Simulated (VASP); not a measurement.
# LaCuS2 (P1) in VASP: single point with PBE

Aim: the single point of LaCuS2 with PBE.

All numbers are computed with VASP 6.6.1; they aren't measurements. Logs are shortened: lines on timing, memory, paths and dates and some standing lists are left out, and cuts for length are marked.

### Step 1. The cell of the first run

The typed cell holds 4 atoms: a = 6.182 Å, b = 6.182 Å, c = 6.182 Å, α = 39.05°, β = 39.05°, γ = 39.05°.

### Step 2. Single point, PBE

File INCAR:

```
PREC = Accurate
ENCUT = 520
EDIFF = 1E-6
ISMEAR = -1
SIGMA = 0.146
LREAL = F
LASPH = T
NELM = 200
ALGO = Normal
ISIF = 2
LWAVE = F
LCHARG = F
GGA = PE
NBANDS = 25
GGA_COMPAT = F
LMAXMIX = 6
```

File KPOINTS:

```
Automatic mesh
0
Gamma
  4 4 4
```

File POSCAR:

```
LaCuS2
1.0
    2.0659896073      1.1927996559      5.7030646401
   -2.0659896073      1.1927996559      5.7030646401
    0.0000000000     -2.3855993118      5.7030646401
Cu La S
1 1 2
Direct
    1.0861023899     -0.1041020484     -0.0312317036
    0.4624818417      0.5451018120      0.4839230250
    0.2089036833      0.2724674106      0.2704927320
    0.7339634271      0.7434683152      0.7761299497
```

Potentials or basis: VASP PAW PBE potentials, release 64 (Cu, La, S).

Command:

```sh
$ cat potpaw_PBE.64/Cu/POTCAR potpaw_PBE.64/La/POTCAR potpaw_PBE.64/S/POTCAR > POTCAR
$ mpirun -np 1 vasp_std > vasp.out
```

OUTCAR:

```text
PREC = Accurate
   ENCUT = 520
   EDIFF = 1E-6
   ISMEAR = -1
   LREAL = F
   LASPH = T
   NELM = 200
   ISIF = 2
   GGA = PE

 ion  position               nearest neighbor table
   1  0.086  0.896  0.969-   3 2.32   3 2.58   4 2.61
   2  0.462  0.545  0.484-   4 2.63   4 2.70   3 2.73   3 2.79   3 2.91   4 2.92
   3  0.209  0.272  0.270-   1 2.32   1 2.58   2 2.73   2 2.79   2 2.91
   4  0.734  0.743  0.776-   1 2.61   2 2.63   2 2.70   2 2.92

  LATTYP: Found a trigonal (rhomboedric) cell.
 ALAT       =     6.1819115463
 COS(alpha) =     0.7766218513

  Lattice vectors:

 A1 = (   2.0659896073,   1.1927996559,   5.7030646401)
 A2 = (  -2.0659896073,   1.1927996559,   5.7030646401)
 A3 = (   0.0000000000,  -2.3855993118,   5.7030646401)

Analysis of symmetry for initial positions (statically):
=====================================================================
 Subroutine PRICEL returns:
 Original cell was already a primitive cell.

 Routine SETGRP: Setting up the symmetry group for a
 trigonal (rhombohedral) supercell.

 Subroutine GETGRP returns: Found  1 space group operations
 (whereof  1 operations were pure point group operations)
 out of a pool of 12 trial point group operations.

The static configuration has the point symmetry C_1 .

Analysis of symmetry for dynamics (positions and initial velocities):
=====================================================================
 Subroutine PRICEL returns:
 Original cell was already a primitive cell.

 Routine SETGRP: Setting up the symmetry group for a
 trigonal (rhombohedral) supercell.

 Subroutine GETGRP returns: Found  1 space group operations
 (whereof  1 operations were pure point group operations)
 out of a pool of 12 trial point group operations.

The dynamic configuration has the point symmetry C_1 .

 Subroutine INISYM returns: Found  1 space group operations
 (whereof  1 operations are pure point group operations),
 and found     1 'primitive' translations

----------------------------------------------------------------------------------------

                                     Primitive cell

  volume of cell :      84.3248

[... 87 lines left out ...]
   LNONCOLLINEAR =      F non collinear calculations
   LSORBIT =      F    spin-orbit coupling
   LASPH  =      T    aspherical Exc in radial PAW
   ENCUT  =  520.0 eV  38.22 Ry    6.18 a.u.  11.49 11.49 11.49*2*pi/ulx,y,z
   NELM   =    200;   NELMIN=  2; NELMDL= -5     # of ELM steps
   EDIFF  = 0.1E-05   stopping-criterion for ELM
   LREAL  =      F    real-space projection
   EDIFFG = 0.1E-04   stopping-criterion for IOM
   NSW    =      0    number of steps for IOM
   IBRION =     -1    ionic relax: 0-MD 1-quasi-New 2-CG
   NFREE  =      0    steps in history (QN), initial steepest desc. (CG)
   ISIF   =      2    stress and relaxation
   ISYM   =      2    0-nonsym 1-usesym 2-fastsym
   POTIM  = 0.5000    time-step for ionic-motion
   TEBEG  =    0.0;   TEEND  =   0.0 temperature during run
   PSTRESS=    0.0 pullay stress
   NELECT =      34.0000    total number of electrons
   NUPDOWN=      -1.0000    fix difference up-down
   EMIN   =  10.00;   EMAX   =-10.00  energy-range for DOS
   EFERMI =   0.00;   METHOD = LEGACY
   ISMEAR =    -1;   SIGMA  =   0.15  broadening in eV -4-tet -1-fermi 0-gaus
   EFERMI_NEDOS =   21; number of points for ismear=-14 and -15
   IALGO  =     38    algorithm
   IMIX   =      4    mixing-type and parameters
     AMIX     =   0.40;   BMIX     =  1.00
     AMIX_MAG =   1.60;   BMIX_MAG =  1.00
  volume/ion in A,a.u.               =      21.08       142.26
  Fermi-wavevector in a.u.,A,eV,Ry     =   1.209436  2.285502 19.901710  1.462734
  Thomas-Fermi vector in A             =   2.345013
   LORBIT       =      0    0 simple, 1 ext, 2 COOP (PROOUT), +10 PAW based schemes
   GGA     = PE    functional components
   LHFCALC =     F    Hartree Fock is set to
   AEXX    =    0.0000 exact exchange contribution
   IVDW    =     0    specifies the selected vdW correction
   LEPSILON=     F    determine dielectric tensor
   LRPA    =     F    only Hartree local field effects (RPA)
 non-spin polarized calculation
  energy-cutoff  :      520.00
  volume of cell :       84.32
 maximum number of plane-waves:      2295
 NGX is ok and might be reduce to    48
   NGX = 23   NGY = 23   NGZ = 23

 number of electron      34.0000000 magnetization

 Free energy of the ion-electron system (eV)
  ---------------------------------------------------
  ext. energy  EPLUGINS =         0.00000000
  ---------------------------------------------------
  free energy    TOTEN  =       -21.56305643 eV

  energy without entropy =      -21.56167699  energy(sigma->0) =      -21.56236671

 E-fermi :   7.1871     XC(G=0): -10.1565

 val. band max:        6.1347443764   @ k =   0.0000   0.2500   0.2500
 cond. band min:       8.0693018146   @ k =   0.0000   0.5000   0.5000
 fundamental gap:      1.9345574382
 Fermi energy:         7.1871159496

 k-point     1 :       0.0000    0.0000    0.0000
  band No.  band energies     occupation
      1     -25.2506      2.00000
      2      -9.7028      2.00000
      3      -8.9799      2.00000
      4      -8.9305      2.00000
      5      -6.3673      2.00000
      6      -4.5472      2.00000
[... 661 lines left out ...]
     24       9.9097      0.00000
     25      10.0320      0.00000

 [... further k-points ...]

------------------------ aborting loop because EDIFF is reached ----------------------------------------

  FORCE on cell =-STRESS in cart. coord.  units (eV):
  Direction    XX          YY          ZZ          XY          YZ          ZX
  --------------------------------------------------------------------------------------
  -------------------------------------------------------------------------------------
  Total        3.2352038      3.3188648      2.6078725      1.1296407     -0.4344997      0.1668842
  in kB       61.4691268     63.0586926     49.5497834     21.4632631     -8.2555294      3.1708128
  external PRESSURE =      58.0258676 kB  Pullay stress =       0.0000000 kB

 VOLUME and BASIS-vectors are now :
 -----------------------------------------------------------------------------
  energy-cutoff  :      520.00
  volume of cell :       84.32
      direct lattice vectors                 reciprocal lattice vectors
     2.065989607  1.192799656  5.703064640     0.242014770  0.139727293  0.058448107
    -2.065989607  1.192799656  5.703064640    -0.242014770  0.139727293  0.058448107
     0.000000000 -2.385599312  5.703064640     0.000000000 -0.279454585  0.058448107

 POSITION                                       TOTAL-FORCE (eV/Angst)
 -----------------------------------------------------------------------------------
     -1.67303     -1.13976     11.12536         0.298944      0.326348      0.047547
     -0.17069      0.04740      8.50616         0.625123     -0.889253      0.188173
     -0.13132     -0.07111      4.28793        -0.095766      0.032638      1.278092
     -0.01964     -0.08926     12.85221        -0.828301      0.530267     -1.513813
 -----------------------------------------------------------------------------------
    total drift:                                0.001223      0.000711     -0.001158

  FREE ENERGIE OF THE ION-ELECTRON SYSTEM (eV)
  ---------------------------------------------------
  free  energy   TOTEN  =       -21.5630564334 eV

  energy  without entropy=      -21.5616769861  energy(sigma->0) =      -21.56236671
```

OSZICAR:

```text
N       E                     dE             d eps       ncg     rms          rms(c)
DAV:   1     0.286102948169E+03    0.28610E+03   -0.12928E+04  1816   0.186E+03
DAV:   2     0.299241714444E+02   -0.25618E+03   -0.23393E+03  2001   0.310E+02
DAV:   3    -0.203998777700E+02   -0.50324E+02   -0.47047E+02  2621   0.147E+02
DAV:   4    -0.247183769455E+02   -0.43185E+01   -0.41259E+01  3274   0.424E+01
[... 16 lines left out ...]
DAV:  21    -0.215630569331E+02    0.10106E-05   -0.38057E-07  1528   0.103E-02    0.431E-02
DAV:  22    -0.215630508735E+02    0.60595E-05   -0.18875E-06  2136   0.363E-02    0.401E-02
DAV:  23    -0.215630456513E+02    0.52222E-05   -0.34816E-05  2800   0.124E-01    0.238E-02
DAV:  24    -0.215630558572E+02   -0.10206E-04   -0.13772E-05  3392   0.423E-02    0.304E-02
DAV:  25    -0.215630564334E+02   -0.57626E-06   -0.92761E-07  1336   0.599E-03
   1 F= -.21563056E+02 E0= -.21562367E+02  d E =-.137945E-02
```

stdout:

```text
POSCAR found type information on POSCAR CuLaS
 POSCAR found :  3 types and       4 ions
 scaLAPACK will be used
 LDA part: xc-table for (Slater+PW92), standard interpolation
 POSCAR, INCAR and KPOINTS ok, starting setup
 FFT: planning ... GRIDC
 FFT: planning ... GRID_SOFT
 FFT: planning ... GRID
 WAVECAR not read
 entering main loop
```

Wall time 7.3 min (1 thread of Intel Xeon 8481C, shared host); peak memory 0.4 GiB.

Results:

| Item | Value |
| --- | --- |
| Free energy | -21.5631 eV |
| Pressure | 5.8 GPa |
| Largest force | 1.805 eV/Å |
| Band gap on the k mesh | 1.93 eV (least direct gap 2.13 eV) |

Forces in eV/Å, atoms in the order of the input:
```
Cu   0.299  0.326  0.048
La   0.625 -0.889  0.188
S   -0.096  0.033  1.278
S   -0.828  0.530 -1.514
```

Stress tensor (GPa, compression positive):
```
 6.15  2.15  0.32
 2.15  6.31 -0.83
 0.32 -0.83  4.95
```

Caveat: the k points lie up to 0.45 Å⁻¹ apart; the atoms stand as in a frame of molecular dynamics; spin-orbit coupling is left out, which moves the levels of the heavy elements; forces of over 1 eV/Å act on the atoms, so gaps and moduli don't describe the material at rest.
